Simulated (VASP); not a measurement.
```yaml
crystal:
  lattice:
    - [0.00000, 2.85219, 2.85219]
    - [2.85219, 0.00000, 2.85219]
    - [2.85219, 2.85219, 0.00000]
  atoms:
    - { symbol: Li, position: [0.25000, 0.25000, 0.25000] }
    - { symbol: Li, position: [0.75000, 0.75000, 0.75000] }
    - { symbol: S, position: [0.00000, 0.00000, 0.00000] }
```

Computed with PBE GGA, VASP's PBE PAW potentials (set 64) (plane waves; VASP). Settings: 600 eV cut-off, 8×8×8 Γ-centred mesh, Gaussian smearing of 0.050 eV, potentials Li_sv S.

Each row applies one change to this cell, which was relaxed at other settings and keeps the small stress of the first row; at a fixed cut-off the stress holds a Pulay part, so it need not integrate to ΔE exactly. Stress is in GPa, positive when the cell is compressed; gaps are those on the k-mesh, and 0.00 means metallic.

```tsv
change	ΔE (meV/atom)	σxx	σyy	σzz	largest shear component, with its sign (GPa)	largest force (eV/Å)	gap (eV)
none	0.0	-0.09	-0.09	-0.09	0.00	0.000	3.39
shear strain γ_xy = +1.0 % with the ions relaxed	0.2	-0.09	-0.09	-0.09	-0.35	0.009	3.38
isotropic strain of -1.0 %	2.0	1.21	1.21	1.21	0.00	0.000	3.37
atom 3 (S) moved by 0.150 Å along y	(withheld)	(withheld)	(withheld)	(withheld)	(withheld)	(withheld)	(withheld)
biaxial strain of +2.0 % in the yz plane	3.7	-0.76	-2.00	-2.00	0.00	0.000	3.32
uniaxial strain of +0.5 % along y	0.1	-0.18	-0.51	-0.18	0.00	0.000	3.38
shear strain γ_xz = -3.0 %	1.6	-0.04	-0.05	-0.04	1.07	0.032	3.35
uniaxial strain of +2.0 % along x	1.5	-1.73	-0.44	-0.44	0.00	0.000	3.35
atom 2 (Li) moved by -0.075 Å along y	(withheld)	(withheld)	(withheld)	(withheld)	(withheld)	(withheld)	(withheld)
```

Question: Some entries are withheld; supply them.

Answer: 
- atom 3 (S) moved by 0.150 Å along y, ΔE (meV/atom): 13.7
- atom 3 (S) moved by 0.150 Å along y, σxx: 0.47
- atom 3 (S) moved by 0.150 Å along y, σyy: 0.10
- atom 3 (S) moved by 0.150 Å along y, σzz: 0.47
- atom 3 (S) moved by 0.150 Å along y, largest shear component, with its sign (GPa): 0.00
- atom 3 (S) moved by 0.150 Å along y, largest force (eV/Å): 0.546
- atom 3 (S) moved by 0.150 Å along y, gap (eV): 3.35
- atom 2 (Li) moved by -0.075 Å along y, ΔE (meV/atom): 2.5
- atom 2 (Li) moved by -0.075 Å along y, σxx: -0.04
- atom 2 (Li) moved by -0.075 Å along y, σyy: -0.01
- atom 2 (Li) moved by -0.075 Å along y, σzz: -0.04
- atom 2 (Li) moved by -0.075 Å along y, largest shear component, with its sign (GPa): -0.28
- atom 2 (Li) moved by -0.075 Å along y, largest force (eV/Å): 0.202
- atom 2 (Li) moved by -0.075 Å along y, gap (eV): 3.33

Failed runs are left out, and for metals the shear rows, which the mesh's noise covers.

The compound is Li2S in the antifluorite structure.
